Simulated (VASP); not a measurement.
Si (space group P6_3/mmc): the band gap from VASP (plane waves, PAW) at several levels of theory. Gaps are without spin-orbit coupling. Each level names its cell: its own relaxed one, PBE's, or the starting one. A gap is the smallest over the k-mesh and a band path; hybrids may have named points in place of the path, and GW has the mesh alone.  mBJ is a potential without an energy functional, so only the levels count.

```tsv
level	band gap (eV)
PBEsol (own cell)	0.29
r2SCAN (own cell)	0.62
mBJ (TB09) (PBE cell)	1.15
HSE06 (PBE cell)	1.02
```

The cell of the PBEsol (own cell) run:

```yaml
crystal:
  lattice:
    - [3.82943, 0.00000, 0.00000]
    - [-1.91471, 3.31638, 0.00000]
    - [0.00000, 0.00000, 6.32232]
  atoms:
    - { symbol: Si, position: [0.33333, 0.66667, 0.06279] }
    - { symbol: Si, position: [0.66667, 0.33333, 0.93721] }
    - { symbol: Si, position: [0.66667, 0.33333, 0.56279] }
    - { symbol: Si, position: [0.33333, 0.66667, 0.43721] }
```

Only levels that ran to the end are used. Left out are those held back, those with too coarse a band path, GW runs whose mesh misses a band edge, hybrids' fits of cells that aren't cubic and levels without matching references; a question may draw on a part of the rest.

The structure comes from a computed database's Si entry (P6_3/mmc); how it stands against other phases isn't given here.
